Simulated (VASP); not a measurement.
# AlSiCN (an interface model) in VASP: notebook

One crystal, AlSiCN (an interface model), is run at these levels: PBE; tasks: relaxation of cell and atoms, electrostatic potential.

All numbers are computed with VASP 6.6.1; they aren't measurements. Logs are shortened: lines on timing, memory, paths and dates and some standing lists are left out, and cuts for length are marked.

## (1) The structure

The cell holds a interface, 32 atoms: a = 3.084 Å, b = 4.361 Å, c = 24.670 Å, α = 90.00°, β = 90.00°, γ = 90.00°.

## (2) Relaxation of cell and atoms, PBE

The input, INCAR:

```
ALGO     = Normal         # electronic algorithm
EDIFF    = 1E-7           # SCF threshold, eV
EDIFFG   = -0.02          # ionic threshold
ENCUT    = 600            # plane-wave cutoff, eV
GGA      = PE             # functional
IBRION   = 2              # ionic algorithm
ISIF     = 3              # what is computed and relaxed
ISMEAR   = 0              # smearing method
KPAR     = 8            
LASPH    = True           # aspherical terms in the spheres
LATTICE_CONSTRAINTS= .FALSE. .FALSE. .TRUE.
LCHARG   = False          # write CHGCAR
LREAL    = False          # projectors in reciprocal space
LWAVE    = False          # write WAVECAR
NELM     = 80             # most SCF steps
NSW      = 40             # ionic steps
PREC     = Accurate       # precision mode
SIGMA    = 0.05           # smearing width, eV
```

The input, KPOINTS:

```
k-points
0
Gamma
  7 5 1
```

The input, POSCAR:

```
AlSiCN
1.0
    3.0836857290      0.0000000000      0.0000000000
    0.0000000000      4.3609901800      0.0000000000
    0.0000000000      0.0000000000     24.6695696580
Al N Si C
8 8 8 8
Direct
    0.0000000000      0.0000000000      0.0000000000
    0.5000000000      0.5000000000      0.0627206095
    0.0000000000      0.0000000000      0.1254412191
    0.5000000000      0.5000000000      0.1881618286
    0.0000000000      0.0000000000      0.2508824382
    0.5000000000      0.5000000000      0.3136030477
    0.0000000000      0.0000000000      0.3763236573
    0.5000000000      0.5000000000      0.4390442668
    0.0000000000      0.2500000000      0.0627206095
    0.5000000000      0.7500000000      0.0000000000
    0.0000000000      0.2500000000      0.1881618286
    0.5000000000      0.7500000000      0.1254412191
    0.0000000000      0.2500000000      0.3136030477
    0.5000000000      0.7500000000      0.2508824382
    0.0000000000      0.2500000000      0.4390442668
    0.5000000000      0.7500000000      0.3763236573
    0.0000000000      0.0000000000      0.5017648764
    0.5000000000      0.5000000000      0.5640442668
    0.0000000000      0.0000000000      0.6263236573
    0.5000000000      0.5000000000      0.6886030477
    0.0000000000      0.0000000000      0.7508824382
    0.5000000000      0.5000000000      0.8131618286
    0.0000000000      0.0000000000      0.8754412191
    0.5000000000      0.5000000000      0.9377206095
    0.0000000000      0.2500000000      0.5640442668
    0.5000000000      0.7500000000      0.5017648764
    0.0000000000      0.2500000000      0.6886030477
    0.5000000000      0.7500000000      0.6263236573
    0.0000000000      0.2500000000      0.8131618286
    0.5000000000      0.7500000000      0.7508824382
    0.0000000000      0.2500000000      0.9377206095
    0.5000000000      0.7500000000      0.8754412191
```

Potentials or basis: VASP PAW PBE potentials, release 64 (Al, N, Si, C).

On the command line:

```bash
$ cat potpaw_PBE.64/Al/POTCAR potpaw_PBE.64/N/POTCAR potpaw_PBE.64/Si/POTCAR potpaw_PBE.64/C/POTCAR > POTCAR
$ mpirun -np 8 vasp_std > vasp.out
```

OUTCAR:

```text
EDIFF = 1E-7
   EDIFFG = -0.02
   ENCUT = 600
   GGA = PE
   IBRION = 2
   ISIF = 3
   ISMEAR = 0
   LASPH = True
   LREAL = False
   NELM = 80
   NSW = 40
   PREC = Accurate

 ion  position               nearest neighbor table
   1  0.000  0.000  0.000-  31 1.88  10 1.89  10 1.89   9 1.89  23 3.07  24 3.08  24 3.08  24 3.08
                            24 3.08   2 3.09   2 3.09   2 3.09   2 3.09   3 3.09
   2  0.500  0.500  0.063-   9 1.89   9 1.89  10 1.89  12 1.89  24 3.08   1 3.09   1 3.09   1 3.09
                             1 3.09   3 3.09   3 3.09   3 3.09   3 3.09   4 3.09
   3  0.000  0.000  0.125-  12 1.89  12 1.89  11 1.89   9 1.89   4 3.09   4 3.09   4 3.09   4 3.09
                             2 3.09   2 3.09   2 3.09   2 3.09   1 3.09   5 3.09
   4  0.500  0.500  0.188-  11 1.89  11 1.89  12 1.89  14 1.89   3 3.09   3 3.09   3 3.09   3 3.09
                             5 3.09   5 3.09   5 3.09   5 3.09   6 3.09   2 3.09
   5  0.000  0.000  0.251-  14 1.89  14 1.89  13 1.89  11 1.89   6 3.09   6 3.09   6 3.09   6 3.09
                             4 3.09   4 3.09   4 3.09   4 3.09   7 3.09   3 3.09
   6  0.500  0.500  0.314-  13 1.89  13 1.89  14 1.89  16 1.89   5 3.09   5 3.09   5 3.09   5 3.09
                             7 3.09   7 3.09   7 3.09   7 3.09   4 3.09   8 3.09
   7  0.000  0.000  0.376-  16 1.89  16 1.89  15 1.89  13 1.89   8 3.09   8 3.09   8 3.09   8 3.09
                             6 3.09   6 3.09   6 3.09   6 3.09   5 3.09  17 3.09
   8  0.500  0.500  0.439-  15 1.89  15 1.89  16 1.89  26 1.89  18 3.08   7 3.09   7 3.09   7 3.09
                             7 3.09  17 3.09  17 3.09  17 3.09  17 3.09   6 3.09
   9  0.000  0.250  0.063-   2 1.89   2 1.89   1 1.89   3 1.89
[... 17 lines left out ...]
  22  0.500  0.500  0.813-  30 1.88  32 1.88  29 1.89  29 1.89  24 3.07  20 3.07  21 3.08  21 3.08
                            21 3.08  21 3.08  23 3.08  23 3.08  23 3.08  23 3.08
  23  0.000  0.000  0.875-  31 1.88  29 1.88  32 1.89  32 1.89  21 3.07   1 3.07  24 3.08  24 3.08
                            24 3.08  24 3.08  22 3.08  22 3.08  22 3.08  22 3.08
  24  0.500  0.500  0.938-  32 1.88  10 1.88  31 1.89  31 1.89  22 3.07  23 3.08  23 3.08  23 3.08
                            23 3.08   1 3.08   1 3.08   1 3.08   1 3.08   2 3.08
  25  0.000  0.250  0.564-  17 1.88  19 1.88  18 1.89  18 1.89
  26  0.500  0.750  0.502-  18 1.88  17 1.89  17 1.89   8 1.89
  27  0.000  0.250  0.689-  19 1.88  21 1.88  20 1.89  20 1.89
  28  0.500  0.750  0.626-  20 1.88  18 1.88  19 1.89  19 1.89
  29  0.000  0.250  0.813-  21 1.88  23 1.88  22 1.89  22 1.89
  30  0.500  0.750  0.751-  22 1.88  20 1.88  21 1.89  21 1.89
  31  0.000  0.250  0.938-  23 1.88   1 1.88  24 1.89  24 1.89
  32  0.500  0.750  0.875-  24 1.88  22 1.88  23 1.89  23 1.89

  LATTYP: Found a simple orthorhombic cell.
 ALAT       =     3.0836857290
 B/A-ratio  =     1.4142135624
 C/A-ratio  =     8.0000271837

  Lattice vectors:

 A1 = (   3.0836857290,   0.0000000000,   0.0000000000)
 A2 = (   0.0000000000,   4.3609901800,   0.0000000000)
 A3 = (   0.0000000000,   0.0000000000,  24.6695696580)

Analysis of symmetry for initial positions (statically):
=====================================================================
 Subroutine PRICEL returns:
 Original cell was already a primitive cell.

 Routine SETGRP: Setting up the symmetry group for a
 simple orthorhombic supercell.

 Subroutine GETGRP returns: Found  2 space group operations
 (whereof  2 operations were pure point group operations)
 out of a pool of  8 trial point group operations.

The static configuration has the point symmetry C_1h.

Analysis of symmetry for dynamics (positions and initial velocities):
=====================================================================
 Subroutine PRICEL returns:
 Original cell was already a primitive cell.

 Routine SETGRP: Setting up the symmetry group for a
 simple orthorhombic supercell.

 Subroutine GETGRP returns: Found  2 space group operations
 (whereof  2 operations were pure point group operations)
 out of a pool of  8 trial point group operations.

The dynamic configuration has the point symmetry C_1h.

 Subroutine INISYM returns: Found  2 space group operations
 (whereof  2 operations are pure point group operations),
 and found     1 'primitive' translations

----------------------------------------------------------------------------------------

                                     Primitive cell

  volume of cell :     331.7545

  direct lattice vectors                    reciprocal lattice vectors
     3.083685729  0.000000000  0.000000000     0.324287261  0.000000000  0.000000000
     0.000000000  4.360990180  0.000000000     0.000000000  0.229305722  0.000000000
[... 106 lines left out ...]
  0.000000  0.200000  0.000000      2.000000
  0.142857  0.200000  0.000000      4.000000
  0.285714  0.200000  0.000000      4.000000
  0.428571  0.200000  0.000000      4.000000
  0.000000  0.400000  0.000000      2.000000
  0.142857  0.400000  0.000000      4.000000
  0.285714  0.400000  0.000000      4.000000
  0.428571  0.400000  0.000000      4.000000
   k-points           NKPTS =     12   k-points in BZ     NKDIM =     12   number of bands    NBANDS=     81
   number of dos      NEDOS =    301   number of ions     NIONS =     32
   total plane-waves  NPLWV = 201600
   dimension x,y,z NGX =    28 NGY =   36 NGZ =  200
   dimension x,y,z NGXF=    56 NGYF=   72 NGZF=  400
   ions per type =               8   8   8   8
   NGX,Y,Z   is equivalent  to a cutoff of  15.10, 13.72, 13.48 a.u.
   NGXF,Y,Z  is equivalent  to a cutoff of  30.19, 27.45, 26.96 a.u.
 SYSTEM =  unknown system
   PREC   = accura    normal or accurate (medium, high low for compatibility)
   ISTART =      0    job   : 0-new  1-cont  2-samecut
   ICHARG =      2    charge: 1-file 2-atom 10-const
   ISPIN  =      1    spin polarized calculation?
   LNONCOLLINEAR =      F non collinear calculations
   LSORBIT =      F    spin-orbit coupling
   LASPH  =      T    aspherical Exc in radial PAW
   ENCUT  =  600.0 eV  44.10 Ry    6.64 a.u.   6.16  8.71 49.27*2*pi/ulx,y,z
   NELM   =     80;   NELMIN=  2; NELMDL= -5     # of ELM steps
   EDIFF  = 0.1E-06   stopping-criterion for ELM
   LREAL  =      F    real-space projection
   EDIFFG = -.2E-01   stopping-criterion for IOM
   NSW    =     40    number of steps for IOM
   IBRION =      2    ionic relax: 0-MD 1-quasi-New 2-CG
   NFREE  =      1    steps in history (QN), initial steepest desc. (CG)
   ISIF   =      3    stress and relaxation
   ISYM   =      2    0-nonsym 1-usesym 2-fastsym
   POTIM  = 0.5000    time-step for ionic-motion
   TEBEG  =    0.0;   TEEND  =   0.0 temperature during run
   PSTRESS=    0.0 pullay stress
   NELECT =     128.0000    total number of electrons
   NUPDOWN=      -1.0000    fix difference up-down
   EMIN   =  10.00;   EMAX   =-10.00  energy-range for DOS
   EFERMI =   0.00;   METHOD = LEGACY
   ISMEAR =     0;   SIGMA  =   0.05  broadening in eV -4-tet -1-fermi 0-gaus
   EFERMI_NEDOS =   21; number of points for ismear=-14 and -15
   IALGO  =     38    algorithm
   IMIX   =      4    mixing-type and parameters
     AMIX     =   0.40;   BMIX     =  1.00
     AMIX_MAG =   1.60;   BMIX_MAG =  1.00
  volume/ion in A,a.u.               =      10.37        69.96
  Fermi-wavevector in a.u.,A,eV,Ry     =   1.191807  2.252188 19.325765  1.420404
  Thomas-Fermi vector in A             =   2.327860
   LORBIT       =      0    0 simple, 1 ext, 2 COOP (PROOUT), +10 PAW based schemes
   GGA     = PE    functional components
   LHFCALC =     F    Hartree Fock is set to
   AEXX    =    0.0000 exact exchange contribution
   IVDW    =     0    specifies the selected vdW correction
   LEPSILON=     F    determine dielectric tensor
   LRPA    =     F    only Hartree local field effects (RPA)
 conjugate gradient relaxation of ions
 non-spin polarized calculation
 Gauss-broadening in eV      SIGMA  =   0.05
  energy-cutoff  :      600.00
  volume of cell :      331.75
 maximum number of plane-waves:     11116
 NGX is ok and might be reduce to    28
   NGX = 13   NGY = 17   NGZ = 99

--------------------------------------- Ionic step        1  -------------------------------------------

 number of electron     127.9999988 magnetization

 Free energy of the ion-electron system (eV)
  ---------------------------------------------------
  ext. energy  EPLUGINS =         0.00000000
  ---------------------------------------------------
  free energy    TOTEN  =      -238.45916670 eV

  energy without entropy =     -238.45916670  energy(sigma->0) =     -238.45916670

------------------------ aborting loop because EDIFF is reached ----------------------------------------

  FORCE on cell =-STRESS in cart. coord.  units (eV):
  Direction    XX          YY          ZZ          XY          YZ          ZX
  --------------------------------------------------------------------------------------
  -------------------------------------------------------------------------------------
  Total        8.3723492      8.5082299      9.1167544      0.0000000     -0.0542607      0.0000000
  in kB       40.4334803     41.0897032     44.0285158      0.0000000     -0.2620471      0.0000000
  external PRESSURE =      41.8505664 kB  Pullay stress =       0.0000000 kB
[... 179 lines left out ...]
  FREE ENERGIE OF THE ION-ELECTRON SYSTEM (eV)
  ---------------------------------------------------
  free  energy   TOTEN  =      -238.6681705079 eV

  energy  without entropy=     -238.6681705079  energy(sigma->0) =     -238.66817051

[... ionic steps 4 to 21 ...]

--------------------------------------- Ionic step       22  -------------------------------------------

 number of electron     127.9999997 magnetization

------------------------ aborting loop because EDIFF is reached ----------------------------------------
[... 127 lines left out ...]
--------------------------------------- Ionic step       24  -------------------------------------------

 number of electron     127.9999997 magnetization

 Free energy of the ion-electron system (eV)
  ---------------------------------------------------
  ext. energy  EPLUGINS =         0.00000000
  ---------------------------------------------------
  free energy    TOTEN  =      -238.79684791 eV

  energy without entropy =     -238.79684791  energy(sigma->0) =     -238.79684791

 E-fermi :   8.0585     XC(G=0): -11.1111

 val. band max:        7.8279029851   @ k =   0.0000   0.0000   0.0000
 cond. band min:       9.2667872007   @ k =   0.0000   0.0000   0.0000
 fundamental gap:      1.4388842156
 Fermi energy:         8.0585120592

 k-point     1 :       0.0000    0.0000    0.0000
  band No.  band energies     occupation
      1      -8.7809      2.00000
      2      -8.6014      2.00000
      3      -8.2574      2.00000
      4      -7.7683      2.00000
      5      -7.3689      2.00000
      6      -7.0925      2.00000
[... 937 lines left out ...]
     75      13.0942      0.00000
     76      13.2459      0.00000
 [bands above 76 left out]

------------------------ aborting loop because EDIFF is reached ----------------------------------------

  FORCE on cell =-STRESS in cart. coord.  units (eV):
  Direction    XX          YY          ZZ          XY          YZ          ZX
  --------------------------------------------------------------------------------------
  -------------------------------------------------------------------------------------
  Total        7.8514468      6.0336586     -0.0474372      0.0000000      0.0013404      0.0000000
  in kB       37.5756917     28.8760659     -0.2270264      0.0000000      0.0064149      0.0000000
  external PRESSURE =      22.0749104 kB  Pullay stress =       0.0000000 kB
[... 47 lines left out ...]
  FREE ENERGIE OF THE ION-ELECTRON SYSTEM (eV)
  ---------------------------------------------------
  free  energy   TOTEN  =      -238.7968479053 eV

  energy  without entropy=     -238.7968479053  energy(sigma->0) =     -238.79684791

 reached required accuracy - stopping structural energy minimisation
```

It took 37 min on 8 MPI ranks of Intel Xeon Platinum 8488C (Sapphire Rapids), shared host; peak memory 0.72 GiB.

What came out:

```yaml
Free_energy: -238.7968 eV
Relaxed_volume: 10.46 Å³/atom
Relaxed_cell: a = 3.084 Å, b = 4.361 Å, c = 24.894 Å, α = 90.00°, β = 90.00°, γ = 90.00°
Space_group_after_relaxing_to_0.05_Å: Pmn2_1 (No. 31)
Energy_gained_by_relaxing: 10.6 meV/atom
Ionic_steps: 24
Pressure_after_relaxing: 2.2 GPa
Largest_force_after_relaxing: 0.019 eV/Å
Band_gap_on_the_k_mesh: 1.44 eV, direct
```

Forces on the atoms (eV/Å):
```
Al   0.000 -0.001  0.011
Al   0.000 -0.008  0.002
Al   0.000 -0.004  0.003
Al   0.000 -0.009  0.003
Al   0.000 -0.009 -0.006
Al   0.000 -0.005 -0.007
Al   0.000 -0.007 -0.006
Al   0.000  0.000 -0.011
N    0.000 -0.001  0.005
N    0.000  0.005  0.012
N    0.000 -0.005 -0.018
N    0.000  0.007 -0.001
N    0.000  0.008 -0.002
N    0.000 -0.005  0.015
N    0.000  0.004 -0.012
N    0.000 -0.001 -0.007
Si   0.000  0.013 -0.002
Si   0.000  0.001 -0.007
Si   0.000 -0.012 -0.002
Si   0.000 -0.010  0.001
Si   0.000 -0.010  0.001
Si   0.000 -0.012  0.004
Si   0.000  0.001  0.009
Si   0.000  0.013  0.004
C    0.000  0.004  0.001
C    0.000  0.013 -0.007
C    0.000  0.009 -0.002
C    0.000 -0.002  0.001
C    0.000 -0.002  0.001
C    0.000  0.010  0.006
C    0.000  0.014  0.009
C    0.000  0.004  0.001
```

Step by step:
| step | energy change (eV) | largest force (eV/Å) | pressure (GPa) | volume (Å³) |
| --- | --- | --- | --- | --- |
| 1 | 0.0000 | 1.6923 | 4.19 | 331.75 |
| 2 | -0.1546 | 1.0380 | 1.33 | 336.31 |
| 3 | -0.2090 | 0.5248 | 2.22 | 334.73 |
| 4 | -0.2547 | 0.3121 | 2.01 | 335.08 |
| 5 | -0.2559 | 0.2564 | 2.03 | 335.03 |
| 6 | -0.2748 | 0.1719 | 2.18 | 334.79 |
| 7 | -0.2758 | 0.1998 | 2.23 | 334.71 |
| 8 | -0.2892 | 0.1419 | 2.21 | 334.75 |
| 9 | -0.2900 | 0.1823 | 2.21 | 334.76 |
| 10 | -0.2985 | 0.1148 | 2.26 | 334.67 |
| 11 | -0.3005 | 0.1798 | 2.31 | 334.60 |
| 12 | -0.3077 | 0.1424 | 2.31 | 334.60 |
| 13 | -0.3150 | 0.1637 | 2.32 | 334.58 |
| 14 | -0.3212 | 0.1465 | 2.24 | 334.71 |
| 15 | -0.3271 | 0.1458 | 2.06 | 335.01 |
| 16 | -0.3320 | 0.1099 | 2.12 | 334.91 |
| 17 | -0.3340 | 0.0802 | 2.20 | 334.78 |
| 18 | -0.3363 | 0.0507 | 2.27 | 334.68 |
| 19 | -0.3365 | 0.0562 | 2.30 | 334.64 |
| 20 | -0.3371 | 0.0309 | 2.23 | 334.74 |
| 21 | -0.3371 | 0.0340 | 2.22 | 334.75 |
| 22 | -0.3374 | 0.0230 | 2.21 | 334.77 |
| 23 | -0.3375 | 0.0312 | 2.21 | 334.78 |
| 24 | -0.3377 | 0.0190 | 2.21 | 334.78 |

Final structure:
```yaml
crystal:
  lattice:
    - [3.08369, 0.00000, 0.00000]
    - [0.00000, 4.36099, 0.00000]
    - [0.00000, 0.00000, 24.89419]
  atoms:
    - { symbol: Al, position: [0.00000, 0.99255, 0.99921] }
    - { symbol: Al, position: [0.50000, 0.48214, 0.06235] }
    - { symbol: Al, position: [0.00000, 0.98297, 0.12562] }
    - { symbol: Al, position: [0.50000, 0.48311, 0.18810] }
    - { symbol: Al, position: [0.00000, 0.98310, 0.25124] }
    - { symbol: Al, position: [0.50000, 0.48295, 0.31371] }
    - { symbol: Al, position: [0.00000, 0.98210, 0.37696] }
    - { symbol: Al, position: [0.50000, 0.49252, 0.44006] }
    - { symbol: N, position: [0.00000, 0.23084, 0.06319] }
    - { symbol: N, position: [0.50000, 0.73145, 0.99880] }
    - { symbol: N, position: [0.00000, 0.23108, 0.18846] }
    - { symbol: N, position: [0.50000, 0.73088, 0.12512] }
    - { symbol: N, position: [0.00000, 0.23090, 0.31422] }
    - { symbol: N, position: [0.50000, 0.73109, 0.25088] }
    - { symbol: N, position: [0.00000, 0.23150, 0.44047] }
    - { symbol: N, position: [0.50000, 0.73087, 0.37612] }
    - { symbol: Si, position: [0.00000, 0.00804, 0.50239] }
    - { symbol: Si, position: [0.50000, 0.51855, 0.56427] }
    - { symbol: Si, position: [0.00000, 0.01809, 0.62608] }
    - { symbol: Si, position: [0.50000, 0.51844, 0.68864] }
    - { symbol: Si, position: [0.00000, 0.01844, 0.75056] }
    - { symbol: Si, position: [0.50000, 0.51810, 0.81312] }
    - { symbol: Si, position: [0.00000, 0.01855, 0.87494] }
    - { symbol: Si, position: [0.50000, 0.50804, 0.93686] }
    - { symbol: C, position: [0.00000, 0.26806, 0.56339] }
    - { symbol: C, position: [0.50000, 0.76847, 0.50286] }
    - { symbol: C, position: [0.00000, 0.26785, 0.68829] }
    - { symbol: C, position: [0.50000, 0.76752, 0.62656] }
    - { symbol: C, position: [0.00000, 0.26750, 0.81264] }
    - { symbol: C, position: [0.50000, 0.76783, 0.75091] }
    - { symbol: C, position: [0.00000, 0.26842, 0.93638] }
    - { symbol: C, position: [0.50000, 0.76804, 0.87582] }
```

[end of part 1 of 2]
